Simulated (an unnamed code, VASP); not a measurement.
# Nb2SbN: VASP beside the unnamed code, part 2 of 2

One calculation is typed for both programs; each brings its own data sets and cutoff. How far apart do they land? The cell is invented: As first built, before any earlier steps moved the atoms (in the runner's words): it takes the HfN structure with some of its atoms replaced by other elements, volume scaled by an estimate. It may not be a known or stable phase. The cell is taken from a series of VASP runs on this material, whose earlier steps may have relaxed, scaled or displaced it; both programs get it as it stands.

VASP 6.6.1 and the unnamed code.

So far: The starting structure; VASP: relaxation of cell and atoms, PBEsol.

## (3) the unnamed code: relaxation of cell and atoms, PBEsol

Level of this step: the unnamed code beside VASP: Kohn-Sham DFT, plane waves, PBEsol (unnamed code).

The unnamed code runs on its default PAW (the set named soft_2) files.

The same cell, functional, mesh and smearing now go to the unnamed code, which takes its cutoff from its data sets.

The input, input.yaml:

```yaml
crystal:
  lattice:
    - [1.63746277, 0.94538957, 6.63386217]
    - [-1.63746277, 0.94538957, 6.63386217]
    - [0.0, -1.89077915, 6.63386217]
  atoms:
    - { symbol: Sb, position: [0.5, 0.5, 0.5] }
    - { symbol: Nb, position: [0.719434075, 0.719434075, 0.719434075] }
    - { symbol: Nb, position: [0.280565925, 0.280565925, 0.280565925] }
    - { symbol: "N", position: [0.0, 0.0, 0.0] }
hamiltonian:
  xc: pbesol
  pseudopotentials: { kind: paw }
kpoints:
  mp_grid: { grid: [7, 7, 7] }
scf:
  occupations: { method: gaussian, width: 0.05 }
relax:
  f_tol: 0.01
  max_steps: 60
  cell: { stress_tol: 0.05 }
output:
  forces: true
  stress: true
```

On the command line:

```bash
$ dft run input.yaml --threads 4 --pin off --max-ram 9216MiB --backend cpu --events-out ev --progress --plain --runs-dir out
```

Numbers of over 12 decimals in the logs are rounded to 6 here.

The program printed:

```text
basis.fft_grid_basis auto: the FFT boxes are laid along the combinations [[1, 0, -1], [0, 1, -1], [0, 0, 1]] of the cell's own vectors, 3.275, 3.275 and 6.898 Å long. The dense box has 24×24×48 points. Along the cell's own vectors, as sized, it would have 48×48×48, 4.00 times as many. Of the 12 symmetry operations that the crystal satisfies within crystal.symmetry.tolerance (time reversal apart; of a slab, those that [...]
Engine: dft, x86_64-unknown-linux-gnu
Pseudopotentials: kind: paw
Pseudopotential: Sb, paw, valence charge 15, recommended cutoff 420 eV (normal), Sb.paw
Pseudopotential: Nb, paw, valence charge 13, recommended cutoff 420 eV (normal), Nb.paw
Pseudopotential: N, paw, valence charge 5, recommended cutoff 420 eV (normal), N.paw
Functional definition: PBEsol
  exchange = pbesol_x
  correlation = pbesol_c
Crystal: 4 atoms, lattice volume = 61.617 Å³
Basis set: ecut = 420 eV, 1217 PW (Γ), FFT grids on a1−a3, a2−a3, a3, exchange–correlation on 48×48×96 points (8 copies of the dense FFT grid, shifted against one another)
Bands: 28, of which v1, the nominal top of the filled ones, is band 23 counted from 1 (22 counted from 0)
Symmetry: 12 space group operations
Space group: R-3m (ITA 166), of the structure as read, at distance tolerance 3.9e-5 Å
k-points: 44 of 343
Non-local potential: Sb, projectors of the file, l = 0: 2, l = 1: 2, l = 2: 2, l = 3: 2
Non-local potential: Nb, projectors of the file, l = 0: 3, l = 1: 2, l = 2: 2, l = 3: 1
Non-local potential: N, projectors of the file, l = 0: 2, l = 1: 2, l = 2: 1
PAW form: soft (Blöchl's): semilocal exchange-correlation on the pseudo side does not see the compensation charge
PAW frozen core: Sb, regenerated for the run's functional, and the local potential with it (the file was generated under x = pbe(κ = 0.804, μ = 0.219515), c = pbe(β = 0.066725))
PAW frozen core: Nb, regenerated for the run's functional, and the local potential with it (the file was generated under x = pbe(κ = 0.804, μ = 0.219515), c = pbe(β = 0.066725))
PAW frozen core: N, regenerated for the run's functional, and the local potential with it (the file was generated under x = pbe(κ = 0.804, μ = 0.219515), c = pbe(β = 0.066725))
PAW one-centre angular grid: Sb, 590 points (default); XC on 64 Gauss nodes
PAW one-centre angular grid: Nb, 590 points (default); XC on 64 Gauss nodes
PAW one-centre angular grid: N, 110 points (default); XC on 64 Gauss nodes
Initial density: superposition of atomic densities (neutral atoms: chi_scale 0, normalization atom), corrected by the library's trained network
Initial wavefunctions: pseudopotential atomic-orbital guess
Functional: x = pbesol(κ = 0.804, μ = 0.123457), c = pbesol(β = 0.046)
SCF iter   1: F=—  HF=-15780.237311 eV  |F-HF|=—  |Δ(HF+E_count)|=         —  Δρ=1.39e-2  dr2=3.48e-1  ethr=1.77e-3  ⟨swp⟩=6.0  Hψ=5609  notcnv=0
preconditioner: auto → Kerker (q_TF=auto, 2.599 Å⁻¹)  [metal: Δε(μ)=0.015 eV  Ē_g=7.633 eV  σ=0.050 eV  W_gap=0.16  n_scr=22 (ndim 8)  ℏωp=21.2 eV  f_vac=0.000  D(μ)=2.11/eV (n_scr^D=16)]
SCF iter   2: F=—  HF=-15780.198792 eV  |F-HF|=—  |Δ(HF+E_count)|=   3.85e-2  Δρ=6.92e-3  dr2=1.30e-1  ethr=7.57e-4  ⟨swp⟩=1.5  Hψ=1609  notcnv=0  defer=2
SCF iter   3: F=—  HF=-15780.178443 eV  |F-HF|=—  |Δ(HF+E_count)|=   2.03e-2  Δρ=1.29e-3  dr2=4.32e-3  ethr=2.82e-4  ⟨swp⟩=2.0  Hψ=1526  notcnv=0  defer=32
SCF iter   4: F=—  HF=-15780.177469 eV  |F-HF|=—  |Δ(HF+E_count)|=   9.75e-4  Δρ=4.52e-4  dr2=2.69e-4  ethr=9.38e-6  ⟨swp⟩=2.0  Hψ=1372  notcnv=0  defer=32
SCF iter   5: F=—  HF=-15780.177425 eV  |F-HF|=—  |Δ(HF+E_count)|=   4.36e-5  Δρ=1.57e-4  dr2=1.56e-5  ethr=5.85e-7  ⟨swp⟩=2.0  Hψ=1619  notcnv=0  defer=32
SCF iter   6: F=—  HF=-15780.177438 eV  |F-HF|=—  |Δ(HF+E_count)|=   1.24e-5  Δρ=3.01e-5  dr2=8.74e-7  ethr=3.40e-8  ⟨swp⟩=2.0  Hψ=1617  notcnv=0  defer=32
SCF iter   7: F=-15780.177437 eV  HF=-15780.177437 eV  |F-HF|=1.24e-8  |Δ(HF+E_count)|=   1.29e-7  Δρ=6.49e-6  dr2=2.76e-8  ethr=2.17e-10  ⟨swp⟩=4.3  Hψ=3896  notcnv=0
SCF 1 converged in 7 iterations: F = -15780.177437 eV  dr2 = 2.76e-8
  greatest PAW one-centre occupation: 0.997 electrons in one spin orbital (limit 2), on the Nb atom at site 2 (counted from 0), in its partial waves of l = 0
relax step   1: F+E_penalty+E_count = -15780.17743740 eV  Δ(F+E_penalty+E_count) = +0.000e0 eV  max|allowed force component| = 2.091e-1 eV/Å  Δτ_max = 0.0000 Å  P = +0.464 GPa  Ω = 61.617 Å³  (7 SCF iters, dr2 threshold 1.00e-7 eV, accepted)
[...]
relax step   2: F+E_penalty+E_count = -15780.17886207 eV  Δ(F+E_penalty+E_count) = -1.425e-3 eV  max|allowed force component| = 1.039e-1 eV/Å  Δτ_max = 0.0161 Å  P = +0.211 GPa  Ω = 61.414 Å³  energy of the carried Pulay correction = +2.176e-4 eV  (6 SCF iters, dr2 threshold 4.00e-7 eV, accepted)
[...]
relax step   3: F+E_penalty+E_count = -15780.17952142 eV  Δ(F+E_penalty+E_count) = -6.594e-4 eV  max|allowed force component| = 4.718e-3 eV/Å  Δτ_max = 0.0062 Å  P = -0.200 GPa  Ω = 61.640 Å³  energy of the carried Pulay correction = -2.477e-5 eV  (6 SCF iters, dr2 threshold 4.00e-7 eV, accepted)
[...]
relax step   4: F+E_penalty+E_count = -15780.17963991 eV  Δ(F+E_penalty+E_count) = -1.185e-4 eV  max|allowed force component| = 6.453e-3 eV/Å  Δτ_max = 0.0002 Å  P = +0.051 GPa  Ω = 61.564 Å³  energy of the carried Pulay correction = +5.635e-5 eV  (6 SCF iters, dr2 threshold 1.33e-7 eV, accepted)
[...]
relax step   5: F+E_penalty+E_count = -15780.17963092 eV  Δ(F+E_penalty+E_count) = +8.985e-6 eV  max|allowed force component| = 8.466e-4 eV/Å  Δτ_max = 0.0002 Å  P = +0.002 GPa  Ω = 61.576 Å³  energy of the carried Pulay correction = +4.413e-5 eV  (6 SCF iters, dr2 threshold 6.76e-9 eV, accepted)
[...]
relax step   6: F+E_penalty+E_count = -15780.17956595 eV  Δ(F+E_penalty+E_count) = +6.498e-5 eV  max|allowed force component| = 8.382e-4 eV/Å  Δτ_max = 0.0000 Å  P = +0.001 GPa  Ω = 61.576 Å³  stress off target by 3.18e-3 GPa  SCF on the basis re-selected at this cell (its energy is not comparable with the rows above)  (7 SCF iters)
basis re-selected at this cell: Δ(F+E_penalty+E_count) = +6.498e-5 eV, ΔP = -0.001 GPa vs the last step (what re-selecting the basis moved, of the pressure what is left beyond the Pulay correction that the steps carried, after the strain that the cell walked since its last selection, with what the two solves' SCF thresholds leave and, on support functions, any second-order correction that the steps lacked; it is no m [...]
SCF converged after 7 iterations
Free energy (F): -15780.179566 eV
Harris-Foulkes:  -15780.179566 eV  (|F-HF|=3.64e-12)
Internal energy: -15780.176607 eV  (E = F + TS)
E sigma→0 (E₀):  -15780.178087 eV
Entropy (-TS):   -0.002959 eV (-0.740 meV/atom)
Fermi energy:    17.745248 eV
--- Per-component energies (eV) ---
  E_band       = -192.128231
  E_kinetic    = 1133.849042
  E_local      = -2841.086072  (includes V_loc(G=0)·N_el)
  E_nonlocal   = 654.583205
  E_hartree    = 1098.062214
  E_xc         = -548.795388
  E_vxc        = -601.600236  (∫ρ·V_xc dr)
  E_paw        = -10659.693060  (= ΣΔE_a)
  E_vpaw       = -733.998703  (= ΣTr[D̂ρ^β])
  E_aug_tail   = 0.000106  (compensation charges beyond the density's cutoff)
  E_ewald      = -4617.834027
  E_core_change = 0.737374  (= ΣΔE_core)
  E_smearing   = -0.002959  (= −TS)
  E_closure    = 0.000000  (closes the sum)
  Σ components = -15780.179566   (vs F -15780.179566, Δ=0.00e0)
--- Forces (eV/Å), atoms counted from 1 ---
  atom   1  Sb    -0.00000000    -0.00000000     0.00000000
  atom   2  Nb     0.00000000    -0.00000000     0.00083817
  atom   3  Nb     0.00000000     0.00000000    -0.00083817
  atom   4  N     -0.00000000     0.00000000     0.00000000
  max |Σ_I F_I| component: 2.17e-19 eV/Å
--- Stress (GPa, compression-positive) ---
        0.003177       0.000000       0.000000
        0.000000       0.003177       0.000000
        0.000000       0.000000      -0.002638
  P = ⅓ Tr σ = 0.0012 GPa (0.012 kbar)
--- Relaxed structure (5 steps of the walk, 5 accepted, 1 SCFs on fresh bases) ---
  F+E_penalty+E_count = -15780.17956595 eV   max|allowed force component| = 8.382e-4 eV/Å   (the final SCF, on the basis selected at the relaxed cell)
  cell:  # Å, volume = 61.5757 Å³
    - [1.636362, 0.944754, 6.638348]
    - [-1.636362, 0.944754, 6.638348]
    - [0, -1.889508, 6.638348]
  atoms:
    - { symbol: Sb, position: [0.500000, 0.500000, 0.5] }
    - { symbol: Nb, position: [0.719950, 0.719950, 0.719950] }
    - { symbol: Nb, position: [0.280050, 0.280050, 0.280050] }
    - { symbol: N, position: [0, 0, 0] }
```

Run time: 3.8 s. Hardware: 4 threads of Intel Xeon Platinum 8559C (Emerald Rapids), shared host; peak memory 0.49 GiB; 13 s of CPU time.

## (4) Differences

Known differences besides the potentials themselves: both relaxations stop at a tolerance, which leaves soft axes loose, and VASP keeps its plane-wave basis; the data sets hold 46 valence electrons in the unnamed code (default PAW (the set named soft_2) files) and 36 in VASP; the cutoff is 420 eV in the unnamed code and 520 eV in VASP; the unnamed code makes its cores anew for this functional, VASP keeps those of its PBE data sets; VASP leaves aspherical gradient terms in its spheres out (LASPH is not set), the unnamed code keeps them; the unnamed code adds a Pulay correction to the stress that steers its cell, VASP none. Total energies have different zeros and are not compared.

The two programs side by side:

```
                                         quantity  unnamed  VASP  difference
                                      volume (Å³)   61.58  61.54     +0.06 %
edge a after relaxation, in the typed setting (Å)   6.902  6.907     -0.08 %
```

The walks stopped with 0.00 GPa left in the unnamed code and 0.01 GPa in VASP; each walk ends within a tolerance, so the volume difference is uncertain by about these residues over the bulk modulus, most in soft cells.

## (5) Outcome

```json
{
 "difference in edge a after relaxation, in the typed setting (relaxation of cell and atoms, PBEsol)": "-0.078 %"
}
```

The difference in edge a after relaxation, in the typed setting is -0.078 % (relaxation of cell and atoms, PBEsol), within the 1.2 % picked in this series as the mark of a large difference, as far as the stopping tolerances let one tell. Such differences can come from data sets, numerical settings and the points named under the comparisons, not from the functional's error against experiment.

[Lines on the potential files, build, host, timing and source positions are cut from VASP's logs without a mark.]

[Logs are printed without paths, hosts, clocks, repeated set-up lines and the standing remarks that a program may print on its own settings, such as how far it seeks lower states.]

[Hosts, paths, dates, database ids (printed as entryN), source tags and the programs' standing remarks are cut or masked in the printed files.]
